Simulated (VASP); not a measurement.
Input for VASP

### POSCAR
```
TiSe2
1
    1.8054000000    -3.1270450000     0.0000000000
    1.8054000000     3.1270450000     0.0000000000
    0.0000000000     0.0000000000     6.1302000000
Ti Se
1 2
Direct
  0.0252388642   0.0412284007   0.0000000000
  0.3333330000   0.6666670000   0.2550000000
  0.6666670000   0.3333330000   0.7450000000
```

File KPOINTS:
```
Automatic mesh
0
Gamma
7 7 4
0 0 0
```

### INCAR
```
SYSTEM = TiSe2
PREC = Accurate
ENCUT = 400
EDIFF = 1E-6
NELM = 100
ALGO = Normal
LREAL = .FALSE.
LASPH = .TRUE.
ISMEAR = 1
SIGMA = 0.1
GGA = PE
LMAXMIX = 4
LWAVE = .FALSE.
LCHARG = .FALSE.
ISIF = 2
IBRION = 2
NSW = 40
EDIFFG = 0.01
```

POTCAR, in this order: Ti_sv Se (PBE.64 set). Program: vasp_std.

Output

File standard output:
```
 POSCAR found type information on POSCAR TiSe
 POSCAR found :  2 types and       3 ions
 Reading from existing POTCAR
 Reading from existing POTCAR
 LDA part: xc-table for (Slater+PW92), standard interpolation
 POSCAR, INCAR and KPOINTS ok, starting setup
 WAVECAR not read
 entering main loop
       N       E                     dE             d eps       ncg     rms          rms(c)
DAV:   1     0.171026944707E+03    0.17103E+03   -0.97494E+03  3168   0.123E+03
DAV:   2    -0.312279557893E+01   -0.17415E+03   -0.17244E+03  3416   0.336E+02
DAV:   3    -0.211104641495E+02   -0.17988E+02   -0.17469E+02  5408   0.961E+01
DAV:   4    -0.215010145120E+02   -0.39055E+00   -0.39007E+00  3784   0.146E+01
DAV:   5    -0.215188428450E+02   -0.17828E-01   -0.17827E-01  5248   0.256E+00    0.121E+01
DAV:   6    -0.201827150965E+02    0.13361E+01   -0.54718E+01  4496   0.494E+01    0.134E+01
DAV:   7    -0.185831215249E+02    0.15996E+01   -0.42682E+01  4552   0.394E+01    0.528E+00
DAV:   8    -0.181666253035E+02    0.41650E+00   -0.49556E+00  3936   0.157E+01    0.205E+00
DAV:   9    -0.181319447624E+02    0.34681E-01   -0.26785E-01  3800   0.388E+00    0.695E-01
DAV:  10    -0.181312258454E+02    0.71892E-03   -0.57094E-02  4224   0.167E+00    0.290E-01
DAV:  11    -0.181321864565E+02   -0.96061E-03   -0.34359E-02  4504   0.112E+00    0.285E-01
DAV:  12    -0.181307309023E+02    0.14556E-02   -0.87299E-03  4504   0.576E-01    0.416E-02
DAV:  13    -0.181307458193E+02   -0.14917E-04   -0.78724E-05  3320   0.765E-02    0.320E-02
DAV:  14    -0.181307286175E+02    0.17202E-04   -0.10679E-04  4944   0.560E-02    0.580E-03
DAV:  15    -0.181307290148E+02   -0.39726E-06   -0.38964E-06  3224   0.130E-02
   1 F= -.18130729E+02 E0= -.18130842E+02  d E =-.181307E+02
 bond charge predicted
       N       E                     dE             d eps       ncg     rms          rms(c)
DAV:   1    -0.181420676646E+02   -0.11339E-01   -0.88576E-01  3168   0.883E+00    0.339E-01
DAV:   2    -0.181456805973E+02   -0.36129E-02   -0.43566E-02  3368   0.158E+00    0.210E-01
DAV:   3    -0.181455789912E+02    0.10161E-03   -0.43091E-03  4832   0.477E-01    0.119E-01
DAV:   4    -0.181454761980E+02    0.10279E-03   -0.86324E-04  3984   0.183E-01    0.907E-02
DAV:   5    -0.181454710788E+02    0.51192E-05   -0.17788E-04  3376   0.978E-02    0.208E-02
DAV:   6    -0.181454738518E+02   -0.27730E-05   -0.18274E-05  3840   0.361E-02    0.700E-03
DAV:   7    -0.181454741113E+02   -0.25951E-06   -0.65800E-07  2488   0.783E-03
   2 F= -.18145474E+02 E0= -.18145556E+02  d E =-.147451E-01
 trial-energy change:   -0.014745  1 .order   -0.014706   -0.018802   -0.010610
 bond charge predicted
       N       E                     dE             d eps       ncg     rms          rms(c)
DAV:   1    -0.181472182005E+02   -0.17443E-02   -0.13194E+00  3168   0.108E+01    0.421E-01
DAV:   2    -0.181526739224E+02   -0.54557E-02   -0.66874E-02  3432   0.196E+00    0.282E-01
DAV:   3    -0.181523827028E+02    0.29122E-03   -0.78072E-03  4696   0.642E-01    0.152E-01
DAV:   4    -0.181522169618E+02    0.16574E-03   -0.13236E-03  3912   0.231E-01    0.115E-01
DAV:   5    -0.181522086266E+02    0.83352E-05   -0.26584E-04  3360   0.119E-01    0.258E-02
DAV:   6    -0.181522123002E+02   -0.36737E-05   -0.29374E-05  3952   0.458E-02    0.928E-03
DAV:   7    -0.181522124200E+02   -0.11983E-06   -0.14868E-06  3040   0.110E-02
   3 F= -.18152212E+02 E0= -.18152257E+02  d E =-.214834E-01
 reached required accuracy - stopping structural energy minimisation
```

OUTCAR:
```
------------------------ aborting loop because EDIFF is reached ----------------------------------------
  FORCE on cell =-STRESS in cart. coord.  units (eV):
  Direction    XX          YY          ZZ          XY          YZ          ZX
  --------------------------------------------------------------------------------------
  Total       -0.6649947     -0.6837991      0.3173751      0.0089682      0.0365834      0.0350424
  in kB      -15.3927629    -15.8280322      7.3463424      0.2075893      0.8468033      0.8111341
  external PRESSURE =      -7.9581509 kB  Pullay stress =       0.0000000 kB
  volume of cell :       69.22
      direct lattice vectors                 reciprocal lattice vectors
     1.805400000 -3.127045000  0.000000000     0.276946937 -0.159895364  0.000000000
     1.805400000  3.127045000  0.000000000     0.276946937  0.159895364  0.000000000
     0.000000000  0.000000000  6.130200000     0.000000000  0.000000000  0.163126815
  FREE ENERGIE OF THE ION-ELECTRON SYSTEM (eV)
  ---------------------------------------------------
  free  energy   TOTEN  =       -18.1522124200 eV

  energy  without entropy=      -18.1523460316  energy(sigma->0) =      -18.15225696

 reached required accuracy - stopping structural energy minimisation
```
(Selected blocks of OUTCAR.)

### Question
The run ends quietly. Is anything wrong with it?

### Answer
The cause: EDIFFG is positive, so the stop tests the energy change and not the forces. The run ends without an error. Against the sound run, the energy per atom (σ→0) rises by 0.005 eV/atom; the pressure increases by 0.62 GPa. To mend it, set EDIFFG = -0.01.

The mended run (PBE GGA, plane waves, VASP's PBE PAW potentials (set 64)) converges, and its OSZICAR ends with
```
  13 F= -.18166838E+02 E0= -.18166938E+02  d E =-.276537E-04
```

The compound is TiSe2 in the 1T layered structure. In the starting cell atoms are displaced from their ideal sites.
